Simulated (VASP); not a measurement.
Calculation: r2SCAN meta-GGA, VASP's PBE PAW potentials (set 64) (plane waves; VASP).

Input for VASP

**POSCAR**
```
Ba
1
   -2.5902583706     2.5902583706     2.5902583706
    2.5902583706    -2.5902583706     2.5902583706
    2.5902583706     2.5902583706    -2.5902583706
Ba
1
Direct
  0.0000000000   0.0000000000   0.0000000000
```

INCAR:
```
LMAXMIX  =  4   # l cut-off of mixed one-centre charges
ALGO  =  Normal   # blocked Davidson
LREAL  =  F
ISMEAR  =  1   # Methfessel-Paxton
LMIXTAU  =  T
SYSTEM  =  Ba
SIGMA  =  0.1
METAGGA  =  R2SCAN
EDIFF  =  1E-7
LASPH  =  T
ENCUT  =  520
LWAVE  =  F
PREC  =  Accurate
ISIF  =  2   # forces and stress, cell fixed
LCHARG  =  F
NELM  =  100   # most electronic steps
```

**KPOINTS**
```
Automatic mesh
0
Gamma
10 10 10
0 0 0
```

POTCAR, in this order: Ba_sv (PBE.64 set). Program: vasp_std.

Output of the run:

**OSZICAR**
```
       N       E                     dE             d eps       ncg     rms          rms(c)
DAV:   1     0.319412954623E+02    0.31941E+02   -0.42674E+03   846   0.928E+02
DAV:   2    -0.264630357013E+02   -0.58404E+02   -0.57456E+02  1011   0.156E+02
DAV:   3    -0.291426114573E+02   -0.26796E+01   -0.26606E+01  1123   0.387E+01
DAV:   4    -0.292136427287E+02   -0.71031E-01   -0.70518E-01  1400   0.511E+00
DAV:   5    -0.292140492625E+02   -0.40653E-03   -0.40639E-03  1187   0.301E-01    0.135E+00
DAV:   6    -0.258654763793E+02    0.33486E+01   -0.10023E+00  1230   0.754E+00    0.130E+00
DAV:   7    -0.263142753678E+02   -0.44880E+00   -0.17247E-01   898   0.470E+00    0.150E+00
DAV:   8    -0.263004824680E+02    0.13793E-01   -0.12776E-01   928   0.468E+00    0.650E-01
DAV:   9    -0.261145280018E+02    0.18595E+00   -0.44618E-02   912   0.286E+00    0.259E-01
DAV:  10    -0.261896135886E+02   -0.75086E-01   -0.29048E-01   850   0.541E+00    0.282E-01
DAV:  11    -0.261988308300E+02   -0.92172E-02   -0.48041E-03  1385   0.434E-01    0.296E-01
DAV:  12    -0.262022181966E+02   -0.33874E-02   -0.27826E-03   855   0.771E-01    0.399E-01
DAV:  13    -0.264150447420E+02   -0.21283E+00   -0.22691E-01   908   0.481E+00    0.144E-01
DAV:  14    -0.264165279905E+02   -0.14832E-02   -0.30030E-03  1265   0.361E-01    0.123E-01
DAV:  15    -0.264194118309E+02   -0.28838E-02   -0.61263E-04   950   0.268E-01    0.125E-01
DAV:  16    -0.264098748812E+02    0.95369E-02   -0.48162E-03   889   0.706E-01    0.120E-01
DAV:  17    -0.264098455578E+02    0.29323E-04   -0.52241E-05  1181   0.472E-02    0.121E-01
DAV:  18    -0.264134450421E+02   -0.35995E-02   -0.33671E-04   872   0.220E-01    0.122E-01
DAV:  19    -0.264231256969E+02   -0.96807E-02   -0.13102E-02   846   0.112E+00    0.150E-01
DAV:  20    -0.264205793036E+02    0.25464E-02   -0.11643E-03   863   0.395E-01    0.192E-01
DAV:  21    -0.264249014634E+02   -0.43222E-02   -0.67940E-03   899   0.906E-01    0.139E-01
DAV:  22    -0.264250864161E+02   -0.18495E-03   -0.28280E-04   883   0.216E-01    0.747E-02
DAV:  23    -0.264249897797E+02    0.96636E-04   -0.20012E-04   908   0.182E-01    0.618E-02
DAV:  24    -0.264250260164E+02   -0.36237E-04   -0.54995E-06  1132   0.278E-02    0.634E-02
DAV:  25    -0.264251574553E+02   -0.13144E-03   -0.11209E-04   846   0.112E-01    0.128E-01
DAV:  26    -0.264250422638E+02    0.11519E-03   -0.65922E-05   866   0.903E-02    0.176E-01
DAV:  27    -0.264249277407E+02    0.11452E-03   -0.21106E-05   884   0.424E-02    0.195E-01
DAV:  28    -0.264250261840E+02   -0.98443E-04   -0.16673E-05   866   0.512E-02    0.175E-01
DAV:  29    -0.264245235971E+02    0.50259E-03   -0.28056E-04   878   0.199E-01    0.996E-02
DAV:  30    -0.264246865587E+02   -0.16296E-03   -0.14435E-04   900   0.128E-01    0.797E-02
DAV:  31    -0.264247541264E+02   -0.67568E-04   -0.18739E-04   846   0.154E-01    0.805E-02
DAV:  32    -0.264250532286E+02   -0.29910E-03   -0.17245E-04   846   0.176E-01    0.745E-02
DAV:  33    -0.264251034164E+02   -0.50188E-04   -0.22897E-04   846   0.167E-01    0.765E-02
DAV:  34    -0.264251295852E+02   -0.26169E-04   -0.42900E-05   858   0.747E-02    0.767E-02
DAV:  35    -0.264251435997E+02   -0.14014E-04   -0.10886E-05   895   0.393E-02    0.682E-02
DAV:  36    -0.264252206389E+02   -0.77039E-04   -0.52674E-05   846   0.957E-02    0.351E-02
DAV:  37    -0.264251862002E+02    0.34439E-04   -0.22847E-05   846   0.600E-02    0.175E-02
DAV:  38    -0.264251946945E+02   -0.84944E-05   -0.14855E-05   921   0.466E-02    0.776E-03
DAV:  39    -0.264251969416E+02   -0.22471E-05   -0.10823E-05   869   0.400E-02    0.359E-03
DAV:  40    -0.264251963345E+02    0.60711E-06   -0.16101E-06   932   0.150E-02    0.164E-03
DAV:  41    -0.264251962276E+02    0.10689E-06   -0.57218E-07   866   0.865E-03    0.732E-04
DAV:  42    -0.264251962362E+02   -0.86125E-08   -0.64235E-08   955   0.361E-03
   1 F= -.26425196E+02 E0= -.26425110E+02  d E =-.258521E-03
```

OUTCAR:
```
------------------------ aborting loop because EDIFF is reached ----------------------------------------
  FORCE on cell =-STRESS in cart. coord.  units (eV):
  Direction    XX          YY          ZZ          XY          YZ          ZX
  --------------------------------------------------------------------------------------
  Total       -0.1981054     -0.1981054     -0.1981054      0.0000000      0.0000000     -0.0000000
  in kB       -4.5658071     -4.5658071     -4.5658071      0.0000000      0.0000000     -0.0000000
  external PRESSURE =      -4.5658071 kB  Pullay stress =       0.0000000 kB
  volume of cell :       69.52
      direct lattice vectors                 reciprocal lattice vectors
    -2.590258371  2.590258371  2.590258371     0.000000000  0.193030937  0.193030937
     2.590258371 -2.590258371  2.590258371     0.193030937  0.000000000  0.193030937
     2.590258371  2.590258371 -2.590258371     0.193030937  0.193030937  0.000000000
 POSITION                                       TOTAL-FORCE (eV/Angst)
 -----------------------------------------------------------------------------------
      0.00000      0.00000      0.00000         0.000000     -0.000000     -0.000000
 -----------------------------------------------------------------------------------
    total drift:                                0.000000      0.000000      0.000000
  FREE ENERGIE OF THE ION-ELECTRON SYSTEM (eV)
  ---------------------------------------------------
  free  energy   TOTEN  =       -26.4251962362 eV

  energy  without entropy=      -26.4249377153  energy(sigma->0) =      -26.42511006
```
(Selected blocks of OUTCAR.)

The compound is Ba in the bcc structure. This cell is one point of a volume scan, at 1.06 of the reference volume.
